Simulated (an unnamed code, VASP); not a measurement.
## Ru (Ru(100) slab (three-index Miller notation)): VASP beside the unnamed code

One calculation is typed for both programs; each brings its own data sets and cutoff. How far apart do they land? The cell is taken from a series of runs on this material, whose earlier steps may have relaxed, scaled, displaced or heated it; both programs get it as it stands.

Program: the unnamed code. Level of theory: plane waves, with VASP 6.6.1 beside it; single point at PBE. Results are calculated unless marked as measured.

### 1. Starting point

The cell holds 24 atoms: 24 Ru. Its edges and angles: a = 5.430 Å, b = 4.280 Å, c = 27.540 Å, α = 90.0°, β = 90.0°, γ = 90.0°. It derives from Ru. Slab of Ru cut on (1 0 0), 12.5 A thick, 2 x 1 surface cells, both faces free; (so at first; earlier steps may have moved the atoms). Lattice constants are starting values near those of PBE. Vacuum lies along c.

### 2. The unnamed code: single point, PBE

The unnamed code runs on its default PAW (the set named soft_2) files.

A single point gives forces, pressure and levels at one fixed geometry, so differences don't come from the geometry; what else differs is listed under the comparison.

input.yaml

```yaml
crystal:
  lattice:
    - [5.43, 0.0, 0.0]
    - [0.0, 4.28, 0.0]
    - [0.0, 0.0, 27.54005]
  atoms:
    - { symbol: Ru, position: [0.0, 0.0, 0.27233] }
    - { symbol: Ru, position: [0.25, 0.5, 0.30079] }
    - { symbol: Ru, position: [0.25, 0.0, 0.35771] }
    - { symbol: Ru, position: [0.0, 0.5, 0.38617] }
    - { symbol: Ru, position: [0.0, 0.0, 0.44308] }
    - { symbol: Ru, position: [0.25, 0.5, 0.47154] }
    - { symbol: Ru, position: [0.25, 0.0, 0.52846] }
    - { symbol: Ru, position: [0.0, 0.5, 0.55692] }
    - { symbol: Ru, position: [0.0, 0.0, 0.61383] }
    - { symbol: Ru, position: [0.25, 0.5, 0.64229] }
    - { symbol: Ru, position: [0.25, 0.0, 0.69921] }
    - { symbol: Ru, position: [0.0, 0.5, 0.72767] }
    - { symbol: Ru, position: [0.5, 0.0, 0.27233] }
    - { symbol: Ru, position: [0.75, 0.5, 0.30079] }
    - { symbol: Ru, position: [0.75, 0.0, 0.35771] }
    - { symbol: Ru, position: [0.5, 0.5, 0.38617] }
    - { symbol: Ru, position: [0.5, 0.0, 0.44308] }
    - { symbol: Ru, position: [0.75, 0.5, 0.47154] }
    - { symbol: Ru, position: [0.75, 0.0, 0.52846] }
    - { symbol: Ru, position: [0.5, 0.5, 0.55692] }
    - { symbol: Ru, position: [0.5, 0.0, 0.61383] }
    - { symbol: Ru, position: [0.75, 0.5, 0.64229] }
    - { symbol: Ru, position: [0.75, 0.0, 0.69921] }
    - { symbol: Ru, position: [0.5, 0.5, 0.72767] }
kpoints:
  mp_grid: { grid: [4, 6, 1] }
hamiltonian:
  xc: pbe
scf:
  occupations: { method: fermi_dirac, width: 0.1 }
output:
  forces: true
```

The run is started by

```bash
dft run input.yaml --threads 6 --pin off --max-ram 102400MiB --backend cuda --events-out ev --progress --plain --runs-dir out
```

Numbers of over 12 decimals in the logs are rounded to 6 here.

The log of the run:

```text
Engine: dft, x86_64-unknown-linux-gnu
Pseudopotentials: kind: paw
Pseudopotential: Ru, paw, valence charge 16, recommended cutoff 420 eV (normal), Ru.paw
Functional definition: PBE
  parameter kappa = 0.804
  parameter beta = 0.066725
  exchange = pbe_x(kappa = kappa, mu = beta*pi^2/3)
  correlation = pbe_c(beta = beta)
device memory: the entry about to start is reckoned to put 13.1 GiB on a device that reports 66.7 GiB free
GPU FFT provider: cuFFT
GPU libraries: cuBLAS 13.8.2, cuFFT 12.4.0, cuSOLVER 12.3.4
Crystal: 24 atoms, lattice volume = 640.042 Å³
Basis set: ecut = 420 eV, 12437 PW (Γ), exchange–correlation on 80×60×384 points (8 copies of the dense FFT grid, shifted against one another)
Bands: 231, of which v1, the nominal top of the filled ones, is band 192 counted from 1 (191 counted from 0)
Symmetry: 16 space group operations
Space group: Pmma (ITA 51), of the structure as read, at distance tolerance 8.6e-5 Å
k-points: 12 of 24
Non-local potential: Ru, projectors of the file, l = 0: 3, l = 1: 2, l = 2: 2, l = 3: 1
PAW form: soft (Blöchl's): semilocal exchange-correlation on the pseudo side does not see the compensation charge
PAW one-centre angular grid: Ru, 590 points (default); XC on 64 Gauss nodes
Initial density: superposition of atomic densities (neutral atoms: chi_scale 0, normalization atom), corrected by the library's trained network
Initial wavefunctions: pseudopotential atomic-orbital guess
GPU buffer pool allocated for 230400 grid points (all kernels)
GPU transforms: local potential and band sums: pruned to the plane-wave sphere, on 40×30×192
Functional: x = pbe(κ = 0.804, μ = 0.219515), c = pbe(β = 0.066725)
SCF iter   1: F=—  HF=-141080.136604 eV  |F-HF|=—  |Δ(HF+E_count)|=         —  Δρ=9.36e-3  dr2=2.37e0  ethr=1.77e-3  ⟨swp⟩=6.9  Hψ=11098  notcnv=0  defer=4
preconditioner: auto → LDOS  [metal: Δε(μ)=0.003 eV  Ē_g=4.470 eV  σ=0.100 eV  W_gap=0.01  n_scr=170 (ndim 8)  ℏωp=20.3 eV  f_vac=0.440  D(μ)=31.47/eV (n_scr^D=294)  β→1.0]
SCF iter   2: F=—  HF=-141080.140064 eV  |F-HF|=—  |Δ(HF+E_count)|=   3.46e-3  Δρ=3.35e-3  dr2=1.08e-1  ethr=6.16e-4  ⟨swp⟩=1.9  Hψ=3242  notcnv=0  defer=7
SCF iter   3: F=—  HF=-141080.130326 eV  |F-HF|=—  |Δ(HF+E_count)|=   9.74e-3  Δρ=1.30e-3  dr2=1.17e-2  ethr=2.82e-5  ⟨swp⟩=2.8  Hψ=5192  notcnv=0  defer=7
SCF iter   4: F=—  HF=-141080.129128 eV  |F-HF|=—  |Δ(HF+E_count)|=   1.20e-3  Δρ=2.40e-4  dr2=5.98e-4  ethr=3.06e-6  ⟨swp⟩=2.5  Hψ=4329  notcnv=0  defer=7
SCF iter   5: F=—  HF=-141080.126680 eV  |F-HF|=—  |Δ(HF+E_count)|=   2.45e-3  Δρ=1.03e-4  dr2=1.71e-4  ethr=1.56e-7  ⟨swp⟩=2.8  Hψ=5036  notcnv=0  defer=7
SCF iter   6: F=—  HF=-141080.126684 eV  |F-HF|=—  |Δ(HF+E_count)|=   3.33e-6  Δρ=3.72e-5  dr2=2.93e-5  ethr=4.44e-8  ⟨swp⟩=2.2  Hψ=3711  notcnv=0  defer=7
SCF iter   7: F=—  HF=-141080.128301 eV  |F-HF|=—  |Δ(HF+E_count)|=   1.62e-3  Δρ=1.25e-5  dr2=2.50e-6  ethr=7.63e-9  ⟨swp⟩=2.0  Hψ=3967  notcnv=0  defer=7
SCF iter   8: F=—  HF=-141080.128302 eV  |F-HF|=—  |Δ(HF+E_count)|=   1.04e-6  Δρ=4.56e-6  dr2=1.96e-7  ethr=6.51e-10  ⟨swp⟩=2.7  Hψ=4852  notcnv=0  defer=7
SCF iter   9: F=-141080.128303 eV  HF=-141080.128303 eV  |F-HF|=1.59e-8  |Δ(HF+E_count)|=   3.32e-7  Δρ=1.49e-6  dr2=3.80e-8  ethr=2.60e-11  ⟨swp⟩=5.0  Hψ=9703  notcnv=0
SCF 1 converged in 9 iterations: F = -141080.128303 eV  dr2 = 3.80e-8
  greatest PAW one-centre occupation: 0.998 electrons in one spin orbital (limit 2), on the Ru atom at site 23 (counted from 0), in its partial waves of l = 0
SCF converged after 9 iterations
Free energy (F): -141080.128303 eV
Harris-Foulkes:  -141080.128303 eV  (|F-HF|=1.59e-8)
Internal energy: -141079.133165 eV  (E = F + TS)
E sigma→0 (E₀):  -141079.630734 eV
Entropy (-TS):   -0.995138 eV (-41.464 meV/atom)
Fermi energy:    9.690691 eV
--- Per-component energies (eV) ---
  E_band       = -6535.252824
  E_kinetic    = 12325.090739
  E_local      = -664684.408962  (includes V_loc(G=0)·N_el)
  E_nonlocal   = 8242.235528
  E_hartree    = 324314.830109
  E_xc         = -4559.990057
  E_vxc        = -5723.140518  (∫ρ·V_xc dr)
  E_paw        = -83060.434469  (= ΣΔE_a)
  E_vpaw       = -5324.792993  (= ΣTr[D̂ρ^β])
  E_aug_tail   = -0.004620  (compensation charges beyond the density's cutoff)
  E_ewald      = 266343.548567
  E_smearing   = -0.995138  (= −TS)
  E_closure    = 0.000000  (closes the sum)
  Σ components = -141080.128303   (vs F -141080.128303, Δ=0.00e0)
--- Forces (eV/Å), atoms counted from 1 ---
  atom   1  Ru     0.00000000     0.00000000     0.73860240
  atom   2  Ru     0.00000000    -0.00000000    -0.16760787
  atom   3  Ru    -0.00000000    -0.00000000    -0.53005285
  atom   4  Ru    -0.00000000     0.00000000    -0.21977480
  atom   5  Ru     0.00000000     0.00000000    -0.06087269
  atom   6  Ru    -0.00000000    -0.00000000     0.00350222
  atom   7  Ru     0.00000000     0.00000000    -0.00350222
  atom   8  Ru     0.00000000     0.00000000     0.06087269
  atom   9  Ru    -0.00000000     0.00000000     0.21977480
  atom  10  Ru     0.00000000     0.00000000     0.53005285
  atom  11  Ru    -0.00000000    -0.00000000     0.16760787
  atom  12  Ru     0.00000000     0.00000000    -0.73860240
  atom  13  Ru    -0.00000000     0.00000000     0.73860240
  atom  14  Ru     0.00000000    -0.00000000    -0.16760787
  atom  15  Ru    -0.00000000     0.00000000    -0.53005285
  atom  16  Ru    -0.00000000     0.00000000    -0.21977480
  atom  17  Ru     0.00000000     0.00000000    -0.06087269
  atom  18  Ru    -0.00000000    -0.00000000     0.00350222
  atom  19  Ru     0.00000000     0.00000000    -0.00350222
  atom  20  Ru     0.00000000     0.00000000     0.06087269
  atom  21  Ru    -0.00000000     0.00000000     0.21977480
  atom  22  Ru     0.00000000    -0.00000000     0.53005285
  atom  23  Ru     0.00000000    -0.00000000     0.16760787
  atom  24  Ru     0.00000000     0.00000000    -0.73860240
  max |Σ_I F_I| component: 1.11e-16 eV/Å
```

The job ended after 5.4 s (1 × NVIDIA H100 80GB HBM3 with 6 threads of AMD EPYC 7R13 (Zen 3), shared host; peak memory 1.1 GiB).

In the SCF lines HF is the Harris–Foulkes energy and dr2 the Hartree energy of the density residual, in eV; the loop may stop once dr2 is under the threshold and the program's other checks hold. Hψ counts applications of the Hamiltonian.

[end of part 1 of 2]

[Lines on the potential files, build, host, timing and source positions are cut from VASP's logs without a mark.]

[Logs are printed without paths, hosts, clocks, repeated set-up lines and the standing remarks that a program may print on its own settings, such as how far it seeks lower states.]

[Hosts, paths, dates, database ids (printed as entryN), source tags and the programs' standing remarks are cut or masked in the printed files.]
